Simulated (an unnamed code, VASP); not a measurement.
## Cross-check of GaN between VASP and the unnamed code

One calculation is typed for both programs; each brings its own data sets. How far apart do they land? The cell is taken from a series of runs on this material, whose earlier steps may have relaxed, scaled, displaced or heated it; both programs get it as it stands.

Calculated with the unnamed code; plane waves, with VASP 6.6.1 beside it; r2SCAN.

**1. Set-up**

It takes space group P6_3mc (No. 186, hexagonal). Conventional cell: a = 3.190 Å, b = 3.190 Å, c = 5.209 Å, α = 90.00°, β = 90.00°, γ = 120.00°. Nearest to Ga lie 4 N at 1.95 Å. Nearest to N lie 4 Ga at 1.95 Å. Farther neighbours and most contacts between anions are not listed.

Structure file:

```xyz
4
Lattice="3.1900 0.0000 0.0000 -1.5950 2.7626 0.0000 0.0000 0.0000 5.2092" Properties=species:S:1:pos:R:3 pbc="T T T"
Ga    0.0000    1.8417    0.0000
Ga    1.5950    0.9209    2.6046
N     0.0000    1.8417    1.9535
N     1.5950    0.9209    4.5581
```

**2. VASP: relaxation of cell and atoms, r2SCAN**

The relaxed volume is the usual yardstick between codes: in a stiff, nearly cubic crystal its relative difference is about their pressure difference at one cell divided by the bulk modulus.

Lines of VASP's logs that name or quote its potential files are left out.

Contents of INCAR:

```
SYSTEM = GaN
PREC = Accurate
ENCUT = 660
EDIFF = 1E-07
NELM = 120
ISMEAR = -1
SIGMA = 0.02
LREAL = .FALSE.
ALGO = Normal
METAGGA = R2SCAN
LASPH = .TRUE.
NBANDS = 24
LORBIT = 11
LWAVE = .FALSE.
LCHARG = .FALSE.
ISIF = 3
IBRION = 2
NSW = 80
EDIFFG = -0.005
GGA_COMPAT = .FALSE.
NELMIN = 4
EFERMI = MIDGAP
LMIXTAU = .TRUE.
KPAR = 2
```

Contents of POSCAR:

```
GaN
1.0
    3.1900000000      0.0000000000      0.0000000000
   -1.5950000000      2.7626210400      0.0000000000
    0.0000000000      0.0000000000      5.2092481900
Ga N
2 2
Direct
    0.3333333433      0.6666666767      0.0000000000
    0.6666666767      0.3333333433      0.5000000000
    0.3333333433      0.6666666767      0.3750000000
    0.6666666767      0.3333333433      0.8750000000
```

Contents of KPOINTS:

```
Automatic mesh
0
Gamma
12 12 7
0 0 0
```

PAW data sets: Ga_d and N (PBE family, release 64).

Command:

```
$ mpirun -np 2 vasp_std
```

Numbers of over 12 decimals in the logs are rounded to 6 here.

Log:

```text
[banner, memory and clock lines left out]
running    2 mpi-ranks, on    1 nodes
 distrk:  each k-point on    1 cores,    2 groups
 distr:  one band on    1 cores,    1 groups

 POSCAR found type information on POSCAR GaN
 POSCAR found :  2 types and       4 ions
|                                                                             |
|               ----> ADVICE to this user running VASP <----                  |
|                                                                             |
|     You enforced a specific xc type in the INCAR file but a different       |
|     [... a line on the potential file left out ...]
|     I HOPE YOU KNOW WHAT YOU ARE DOING!                                     |
|                                                                             |

 LDA part: xc-table for (None), standard interpolation
 POSCAR, INCAR and KPOINTS ok, starting setup
 FFT: planning ... GRIDC
 FFT: planning ... GRID_SOFT
 FFT: planning ... GRID
 WAVECAR not read
 entering main loop
       N       E                     dE             d eps       ncg     rms          rms(c)
DAV:   1     0.283458805949E+03    0.28346E+03   -0.21270E+04  3888   0.329E+03
DAV:   2    -0.148437157226E+02   -0.29830E+03   -0.28563E+03  4000   0.594E+02
DAV:   3    -0.523586110784E+02   -0.37515E+02   -0.37183E+02  4320   0.165E+02
DAV:   4    -0.536202364217E+02   -0.12616E+01   -0.12588E+01  4624   0.341E+01
DAV:   5    -0.536464443895E+02   -0.26208E-01   -0.26201E-01  4344   0.432E+00    0.101E+01
DAV:   6    -0.449624576097E+02    0.86840E+01   -0.10144E+01  6232   0.545E+01    0.327E+00
DAV:   7    -0.432431758523E+02    0.17193E+01   -0.16717E+00  3936   0.111E+01    0.231E+00
DAV:   8    -0.461020006276E+02   -0.28588E+01   -0.17821E+00  5104   0.152E+01    0.217E+00
DAV:   9    -0.446620683047E+02    0.14399E+01   -0.66282E-01  4104   0.897E+00    0.582E-01
DAV:  10    -0.438072315312E+02    0.85484E+00   -0.26023E-01  4720   0.536E+00    0.187E-01
DAV:  11    -0.438193395967E+02   -0.12108E-01   -0.22951E-02  4128   0.146E+00    0.294E-01
DAV:  12    -0.438155981743E+02    0.37414E-02   -0.88301E-04  5976   0.399E-01    0.260E-01
DAV:  13    -0.438165367193E+02   -0.93855E-03   -0.41235E-03  5816   0.969E-01    0.180E-01
DAV:  14    -0.438201031704E+02   -0.35665E-02   -0.11730E-02  5360   0.167E+00    0.690E-01
[...]
DAV:  19    -0.438221708427E+02   -0.80919E-05   -0.10290E-05  4656   0.332E-02    0.127E-02
DAV:  20    -0.438221726678E+02   -0.18252E-05   -0.86908E-06  5168   0.492E-02    0.120E-02
DAV:  21    -0.438221737627E+02   -0.10949E-05   -0.10858E-06  4168   0.108E-02    0.102E-02
DAV:  22    -0.438221737205E+02    0.42220E-07   -0.12550E-06  4528   0.155E-02    0.353E-03
DAV:  23    -0.438221738894E+02   -0.16884E-06   -0.51449E-07  4408   0.672E-03    0.530E-04
DAV:  24    -0.438221740154E+02   -0.12602E-06   -0.68933E-08  2432   0.269E-03    0.247E-04
DAV:  25    -0.438221741224E+02   -0.10701E-06   -0.47642E-09  1992   0.109E-03    0.103E-04
DAV:  26    -0.438221741376E+02   -0.15205E-07   -0.27055E-09  1944   0.778E-04
   1 F= -.43822174E+02 E0= -.43822174E+02  d E =-.438222E+02
[...]
2 F= -.43822793E+02 E0= -.43822793E+02  d E =-.619302E-03
[...]
3 F= -.43823111E+02 E0= -.43823111E+02  d E =-.937006E-03
[...]
4 F= -.43823111E+02 E0= -.43823111E+02  d E =-.936521E-03
[...]
5 F= -.43823320E+02 E0= -.43823320E+02  d E =-.208960E-03
[...]
6 F= -.43823323E+02 E0= -.43823323E+02  d E =-.211947E-03
 curvature:  -0.37 expect dE=-0.809E-05 dE for cont linesearch -0.406E-05
 ZBRENT: interpolating
 opt :   1.2667  next Energy=   -43.823331 (dE=-0.220E-03)
 bond charge predicted
       N       E                     dE             d eps       ncg     rms          rms(c)
DAV:   1    -0.438233620893E+02   -0.39527E-04   -0.28442E-03  4112   0.483E-01    0.409E-02
DAV:   2    -0.438233432920E+02    0.18797E-04   -0.13521E-04  4360   0.187E-01    0.224E-02
DAV:   3    -0.438233315752E+02    0.11717E-04   -0.22868E-05  5792   0.635E-02    0.452E-03
DAV:   4    -0.438233334930E+02   -0.19179E-05   -0.64443E-06  3848   0.252E-02    0.108E-03
DAV:   5    -0.438233326721E+02    0.82091E-06   -0.18809E-06  3840   0.141E-02    0.783E-04
DAV:   6    -0.438233333557E+02   -0.68357E-06   -0.21639E-07  3264   0.379E-03    0.376E-04
DAV:   7    -0.438233330908E+02    0.26484E-06   -0.20231E-08  2256   0.147E-03    0.150E-04
DAV:   8    -0.438233331598E+02   -0.68996E-07   -0.66943E-09  1984   0.829E-04
   7 F= -.43823333E+02 E0= -.43823333E+02  d E =-.222501E-03
 curvature:  -0.72 expect dE=-0.373E-05 dE for cont linesearch -0.781E-10
 trial: gam= 0.02514 g(F)=  0.763E-06 g(S)=  0.440E-05 ort =-0.214E-06 (trialstep = 0.992E+00)
 search vector abs. value=  0.542E-05
 reached required accuracy - stopping structural energy minimisation
```

OUTCAR, selected parts (step 2):

```text
ion  position               nearest neighbor table
   1  0.333  0.667  0.000-   4 1.95   4 1.95   4 1.95   3 1.95
   2  0.667  0.333  0.500-   3 1.95   3 1.95   3 1.95   4 1.95
   3  0.333  0.667  0.375-   2 1.95   2 1.95   2 1.95   1 1.95
   4  0.667  0.333  0.875-   1 1.95   1 1.95   1 1.95   2 1.95

  LATTYP: Found a hexagonal cell.
 ALAT       =     3.1900000000
 C/A-ratio  =     1.6329931630

 Subroutine GETGRP returns: Found 12 space group operations
 (whereof  6 operations were pure point group operations)

The static configuration has the point symmetry C_3v.
 The point group associated with its full space group is C_6v.

 Found     76 irreducible k-points:

   k-points           NKPTS =     76   k-points in BZ     NKDIM =     76   number of bands    NBANDS=     24

   dimension x,y,z NGX =    28 NGY =   28 NGZ =   48
   dimension x,y,z NGXF=    56 NGYF=   56 NGZF=   96

   ENCUT  =  660.0 eV  48.51 Ry    6.96 a.u.   6.68  6.68 10.91*2*pi/ulx,y,z

   NELECT =      36.0000    total number of electrons

 k-points in reciprocal lattice and weights: Automatic mesh
   0.00000000  0.00000000  0.00000000       0.001
   0.08333333 -0.00000000  0.00000000       0.006
   0.16666667 -0.00000000  0.00000000       0.006
   0.25000000 -0.00000000  0.00000000       0.006
   0.33333333  0.00000000  0.00000000       0.006
   0.41666667 -0.00000000  0.00000000       0.006
   0.50000000 -0.00000000  0.00000000       0.003
   0.08333333  0.08333333  0.00000000       0.006
   0.16666667  0.08333333  0.00000000       0.012
[...]
0.33333333  0.25000000  0.42857143       0.024
   0.33333333  0.33333333  0.42857143       0.004

 average (electrostatic) potential at core
       1 -68.2967       2 -68.2967       3 -64.9548       4 -64.9548

 E-fermi :   6.1918

 k-point     1 :       0.0000    0.0000    0.0000
  band No.  band energies     occupation
    ...
     14       3.9813      2.00000
     15       3.9813      2.00000
     16       5.0022      2.00000
     17       5.0403      2.00000
     18       5.0403      2.00000
     19       7.3432      0.00000
     20       9.8181      0.00000
     21      14.9622      0.00000
     22      15.5979      0.00000
     23      15.5979      0.00000
    ...

 k-point     2 :       0.0833   -0.0000    0.0000
  band No.  band energies     occupation
    ...
     14       3.4651      2.00000
     15       3.8318      2.00000
     16       4.4237      2.00000
     17       4.9332      2.00000
     18       4.9768      2.00000
     19       7.9119      0.00000
     20      10.2625      0.00000
     21      14.7412      0.00000
     22      15.1026      0.00000
     23      15.7899      0.00000
    ...

 k-point     3 :       0.1667   -0.0000    0.0000
  band No.  band energies     occupation
    ...
     14       2.2843      2.00000
     15       3.3009      2.00000
     16       3.4590      2.00000
     17       4.7125      2.00000
     18       4.7920      2.00000
     19       8.8888      0.00000
     20      11.1285      0.00000
     21      13.8123      0.00000
     22      14.6242      0.00000
     23      16.1698      0.00000
    ...

  Total       -0.0027784     -0.0027784     -0.0186970      0.0000000      0.0000000     -0.0000000
  in kB       -0.0973133     -0.0973133     -0.6548605      0.0000000      0.0000000     -0.0000000
  external PRESSURE =      -0.2831624 kB  Pullay stress =       0.0000000 kB

  energy-cutoff  :      660.00
  volume of cell :       45.74
      direct lattice vectors                 reciprocal lattice vectors
     3.188779895  0.000000000  0.000000000     0.313599569  0.181056795 -0.000000000
    -1.594389948  2.761564398  0.000000000     0.000000000  0.362113591 -0.000000000
     0.000000000  0.000000000  5.194621321     0.000000000 -0.000000000  0.192506814

 POSITION                                       TOTAL-FORCE (eV/Angst)
 -----------------------------------------------------------------------------------
      0.00000      1.84104      5.19013         0.000000      0.000000      0.001989
      1.59439      0.92052      2.59282        -0.000000      0.000000      0.001989
      0.00000      1.84104      1.95247         0.000000     -0.000000     -0.001989
      1.59439      0.92052      4.54978        -0.000000      0.000000     -0.001989
 -----------------------------------------------------------------------------------
    total drift:                               -0.000012     -0.000021     -0.003287

  FREE ENERGIE OF THE ION-ELECTRON SYSTEM (eV)
  ---------------------------------------------------
  free  energy   TOTEN  =       -43.8233331598 eV

  energy  without entropy=      -43.8233331598  energy(sigma->0) =      -43.82333316

 reached required accuracy - stopping structural energy minimisation

 total charge
# of ion       s       p       d       tot
------------------------------------------
    1        0.754   0.875  10.191  11.820
    2        0.754   0.875  10.191  11.820
    3        1.229   2.540   0.000   3.768
    4        1.229   2.540   0.000   3.768
--------------------------------------------------
tot          3.965   6.829  20.382  31.175

[... 3 further parts left out ...]
```

**3. The unnamed code: relaxation of cell and atoms, r2SCAN**

The unnamed code runs on its PAW soft_1 files.

The same cell, functional, mesh and smearing now go to the unnamed code.

Contents of input.yaml:

```yaml
crystal:
  lattice:
    - [3.19, 0.0, 0.0]
    - [-1.595, 2.76262104, 0.0]
    - [0.0, 0.0, 5.20924819]
  atoms:
    - { symbol: Ga, position: [0.33333333, 0.66666667, 0.0] }
    - { symbol: Ga, position: [0.66666667, 0.33333333, 0.5] }
    - { symbol: "N", position: [0.33333333, 0.66666667, 0.375] }
    - { symbol: "N", position: [0.66666667, 0.33333333, 0.875] }
kpoints:
  mp_grid: { grid: [12, 12, 7] }
scf:
  occupations: { method: fermi_dirac, width: 0.02 }
hamiltonian:
  xc: r2scan
  pseudopotentials: { kind: paw, paw: { folder: soft_1 } }
basis:
  ecutwfc: 600
output:
  forces: true
  stress: true
relax:
  f_tol: 0.005
  max_steps: 70
  cell: { stress_tol: 0.02, p_target: 0 }
```

Command:

```
$ dft run input.yaml --threads 4 --pin off --max-ram 10240MiB --backend cpu --events-out ev --progress --plain --runs-dir out
```

Log:

```text
Engine: dft, aarch64-unknown-linux-gnu
Pseudopotentials: kind: paw
Pseudopotential: Ga, paw, valence charge 13, recommended cutoff 500 eV (meta_gga), soft_1/Ga.paw
Pseudopotential: N, paw, valence charge 5, recommended cutoff 500 eV (meta_gga), soft_1/N.paw
Functional definition: r2SCAN
  parameter k0 = 0.174
  parameter k1 = 0.065
  parameter a1 = 4.9479
  exchange = r2scan_x(k0 = k0, k1 = k1, a1 = a1)
  correlation = r2scan_c
Crystal: 4 atoms, lattice volume = 45.908 Å³
Basis set: ecut = 600 eV, 1521 PW (Γ), exchange–correlation on 108×108×180 points (64 copies of the dense FFT grid, shifted against one another)
Bands: 22, of which v1, the nominal top of the filled ones, is band 18 counted from 1 (17 counted from 0)
Symmetry: 12 space group operations
Space group: P63mc (ITA 186), of the structure as read, at distance tolerance 3.6e-5 Å
k-points: 76 of 1008 (time reversal used)
Non-local potential: Ga, projectors of the file, l = 0: 2, l = 1: 2, l = 2: 3, l = 3: 1
Non-local potential: N, projectors of the file, l = 0: 2, l = 1: 2, l = 2: 1
PAW form: soft (Blöchl's): semilocal exchange-correlation on the pseudo side does not see the compensation charge
PAW frozen core: Ga, regenerated for the run's functional (the file was generated under x = pbe(κ = 0.804, μ = 0.219515), c = pbe(β = 0.066725))
PAW frozen core: N, regenerated for the run's functional (the file was generated under x = pbe(κ = 0.804, μ = 0.219515), c = pbe(β = 0.066725))
PAW one-centre angular grid: Ga, 590 points (default); XC on 160 Gauss nodes
PAW one-centre angular grid: N, 302 points (default); XC on 160 Gauss nodes
Initial density: superposition of atomic densities (chi_scale 0.1, normalization cell, long waves kept (reshape's long-wave potential 0.00 eV rms))
Initial wavefunctions: pseudopotential atomic-orbital guess
Functional: x = r2scan, c = r2scan; τ floored in thin density (d = 2e-4 eV/Å³)
SCF iter   1: F=—  HF=-8353.729209 eV  |F-HF|=—  |Δ(HF+E_count)|=         —  Δρ=1.15e-1  dr2=4.90e0  dr2_τ=5.61e-1  ethr=3.10e-3  ⟨swp⟩=4.6  Hψ=6739  notcnv=0
preconditioner: auto → Resta (q_TF=auto, 2.620 Å⁻¹)  ε∞=4.4  [insulator: Δε(μ)=2.821 eV  Ē_g=17.818 eV  σ=0.020 eV  W_gap=1.00  n_scr=22 (ndim 8)  ℏωp=32.9 eV  f_vac=0.000  D(μ)=0.00/eV (n_scr^D=0)  ε∞_Penn≈4.4]
SCF iter   2: F=—  HF=-8352.711461 eV  |F-HF|=—  |Δ(HF+E_count)|=    1.02e0  Δρ=5.17e-2  dr2=6.80e-1  dr2_τ=7.25e-2  ethr=3.10e-3  ⟨swp⟩=2.2  Hψ=3970  notcnv=0
SCF iter   3: F=—  HF=-8352.786193 eV  |F-HF|=—  |Δ(HF+E_count)|=   7.47e-2  Δρ=1.79e-2  dr2=1.14e-1  dr2_τ=8.03e-3  ethr=1.89e-3  ⟨swp⟩=2.0  Hψ=1976  notcnv=0
SCF iter   4: F=—  HF=-8352.780716 eV  |F-HF|=—  |Δ(HF+E_count)|=   5.48e-3  Δρ=3.64e-3  dr2=4.08e-3  dr2_τ=2.62e-4  ethr=3.16e-4  ⟨swp⟩=2.7  Hψ=3092  notcnv=0
SCF iter   5: F=—  HF=-8352.784235 eV  |F-HF|=—  |Δ(HF+E_count)|=   3.52e-3  Δρ=2.32e-3  dr2=1.59e-3  dr2_τ=5.56e-5  ethr=1.13e-5  ⟨swp⟩=2.0  Hψ=3320  notcnv=0
SCF iter   6: F=—  HF=-8352.782674 eV  |F-HF|=—  |Δ(HF+E_count)|=   1.56e-3  Δρ=4.62e-4  dr2=1.15e-4  dr2_τ=4.94e-6  ethr=4.42e-6  ⟨swp⟩=2.0  Hψ=3330  notcnv=0
SCF iter   7: F=—  HF=-8352.782697 eV  |F-HF|=—  |Δ(HF+E_count)|=   2.27e-5  Δρ=1.54e-4  dr2=1.20e-5  dr2_τ=5.65e-7  ethr=3.18e-7  ⟨swp⟩=2.1  Hψ=3013  notcnv=0
SCF iter   8: F=—  HF=-8352.782701 eV  |F-HF|=—  |Δ(HF+E_count)|=   3.80e-6  Δρ=2.10e-5  dr2=2.06e-7  dr2_τ=8.34e-9  ethr=3.35e-8  ⟨swp⟩=2.0  Hψ=2839  notcnv=0
SCF iter   9: F=-8352.782701 eV  HF=-8352.782701 eV  |F-HF|=3.40e-9  |Δ(HF+E_count)|=   9.60e-8  Δρ=4.89e-6  dr2=8.68e-9  dr2_τ=1.47e-10  ethr=2.78e-10  ⟨swp⟩=4.0  Hψ=6076  notcnv=0
SCF 1 converged in 9 iterations: F = -8352.782701 eV  dr2 = 8.68e-9
  greatest PAW one-centre occupation: 0.994 electrons in one spin orbital (limit 2), on the Ga atom at site 1 (counted from 0), in its partial waves of l = 2
relax step   1: F+E_penalty+E_count = -8352.78270069 eV  Δ(F+E_penalty+E_count) = +0.000e0 eV  max|allowed force component| = 8.489e-2 eV/Å  Δτ_max = 0.0000 Å  P = -1.777 GPa  Ω = 45.908 Å³  (9 SCF iters, dr2 threshold 1.00e-7 eV, accepted)
[...]
relax step   3: F+E_penalty+E_count = -8352.78593661 eV  Δ(F+E_penalty+E_count) = -5.897e-4 eV  max|allowed force component| = 1.752e-2 eV/Å  Δτ_max = 0.0010 Å  P = +0.087 GPa  Ω = 45.467 Å³  energy of the carried Pulay correction = +1.088e-4 eV  (5 SCF iters, dr2 threshold 4.00e-7 eV, accepted)
[...]
relax step   4: F+E_penalty+E_count = -8352.78595995 eV  Δ(F+E_penalty+E_count) = -2.334e-5 eV  max|allowed force component| = 7.750e-3 eV/Å  Δτ_max = 0.0005 Å  P = +0.042 GPa  Ω = 45.478 Å³  energy of the carried Pulay correction = +1.061e-4 eV  (4 SCF iters, dr2 threshold 5.79e-8 eV, accepted)
[...]
relax step   5: F+E_penalty+E_count = -8352.78596397 eV  Δ(F+E_penalty+E_count) = -4.020e-6 eV  max|allowed force component| = 6.500e-5 eV/Å  Δτ_max = 0.0003 Å  P = +0.001 GPa  Ω = 45.488 Å³  energy of the carried Pulay correction = +1.037e-4 eV  (4 SCF iters, dr2 threshold 2.16e-8 eV, accepted)
[...]
relax step   6: F+E_penalty+E_count = -8352.78585897 eV  Δ(F+E_penalty+E_count) = +1.050e-4 eV  max|allowed force component| = 1.028e-4 eV/Å  Δτ_max = 0.0000 Å  P = +0.001 GPa  Ω = 45.488 Å³  stress off target by 5.88e-4 GPa  SCF on the basis re-selected at this cell (its energy is not comparable with the rows above)  (6 SCF iters)
basis re-selected at this cell: Δ(F+E_penalty+E_count) = +1.050e-4 eV, ΔP = -0.001 GPa vs the last step (what re-selecting the basis moved, of the pressure what is left beyond the Pulay correction that the steps carried, after the strain that the cell walked since its last selection, with what the two solves' SCF thresholds leave and, on support functions, any second-order correction that the steps lacked; it is no m [...]
SCF converged after 6 iterations
Free energy (F): -8352.785859 eV
Harris-Foulkes:  -8352.785859 eV  (|F-HF|=1.82e-12)
Internal energy: -8352.785859 eV  (E = F + TS)
E sigma→0 (E₀):  -8352.785859 eV
Fermi energy:    10.656593 eV
--- Per-component energies (eV) ---
  E_band       = -29.927364
  E_kinetic    = 481.090682
  E_local      = -2832.010865  (includes V_loc(G=0)·N_el)
  E_nonlocal   = -105.643031
  E_hartree    = 1798.444622
  E_xc         = -231.724048
  E_vxc        = -280.057155  (∫ρ·V_xc dr)
  E_paw        = -4283.487221  (= ΣΔE_a)
  E_vpaw       = -905.454952  (= ΣTr[D̂ρ^β])
  E_aug_tail   = -0.000001  (compensation charges beyond the density's cutoff)
  E_vtau       = 15.258760  (kinetic-family band-sum trace: ∫τ·v_τ [+ j·A + Jᵃ·Aᵃ] dr)
  E_ewald      = -3178.090737
  E_core_change = -1.365260  (= ΣΔE_core)
  E_smearing   = -0.000000  (= −TS)
  E_closure    = 0.000000  (closes the sum)
  Σ components = -8352.785859   (vs F -8352.785859, Δ=0.00e0)
--- Forces (eV/Å), atoms counted from 1 ---
  atom   1  Ga     0.00000000     0.00000000    -0.00009890
  atom   2  Ga     0.00000000    -0.00000000    -0.00009890
  atom   3  N      0.00000000    -0.00000000     0.00010676
  atom   4  N     -0.00000000     0.00000000     0.00010676
  max |Σ_I F_I| component: 1.57e-5 eV/Å
--- Stress (GPa, compression-positive) ---
        0.000501      -0.000000       0.000000
        0.000000       0.000501       0.000000
        0.000000       0.000000       0.000588
  P = ⅓ Tr σ = 0.0005 GPa (0.005 kbar)
--- Relaxed structure (5 steps of the walk, 5 accepted, 1 SCFs on fresh bases) ---
  F+E_penalty+E_count = -8352.78585897 eV   max|allowed force component| = 1.028e-4 eV/Å   (the final SCF, on the basis selected at the relaxed cell)
  cell:  # Å, volume = 45.4879 Å³
    - [3.183173, 0.0, 0]
    - [-1.591587, 2.756709, 0]
    - [0, 0.0, 5.183753]
  atoms:
    - { symbol: Ga, position: [0.333333, 0.666667, -0.00088655] }
    - { symbol: Ga, position: [0.666667, 0.333333, 0.499113] }
    - { symbol: N, position: [0.333333, 0.666667, 0.375887] }
    - { symbol: N, position: [0.666667, 0.333333, 0.875887] }
```

Together with a second run for the bands and any earlier pass of the relaxation (not shown), it took 68 s on 4 threads of Arm Neoverse N1, shared host.

The column dr2 measures how far the density is from self-consistency, as an energy; F and HF (Harris–Foulkes) agree once it is small.

**4. Side by side**

Known differences besides the potentials themselves: VASP keeps PBE cores, the unnamed code makes them for the functional; the cutoff is 600 eV in the unnamed code and 660 eV in VASP; the unnamed code adds a Pulay correction to the stress that steers its cell, VASP none. Total energies have different zeros and are not compared.

Both answers:

```tsv
quantity	unnamed code	VASP	difference
volume (Å³)	45.49	45.74	-0.56 %
edge a after relaxation, in the typed setting (Å)	3.183	3.189	-0.18 %
edge c after relaxation, in the typed setting (Å)	5.184	5.195	-0.21 %
```

**5. What came out**

| Item | Value |
| --- | --- |
| difference in volume (relaxation of cell and atoms, r2SCAN) | -0.56 % |

**Reading.** The difference in volume is -0.56 % (relaxation of cell and atoms, r2SCAN), within the 1.2 % picked in this series as the mark of a large difference, as far as the stopping tolerances let one tell. Such differences can come from data sets, numerical settings and the points named under the comparisons, not from the functional's error against experiment.

[Lines on the potential files, build, host, timing and source positions are cut from VASP's logs without a mark.]

[Logs are printed without paths, hosts, clocks, repeated set-up lines and the standing remarks that a program may print on its own settings, such as how far it seeks lower states.]

[Hosts, paths, dates, database ids (printed as entryN), source tags and the programs' standing remarks are cut or masked in the printed files.]

[VASP runs that did not converge can be left out without a line of their own.]
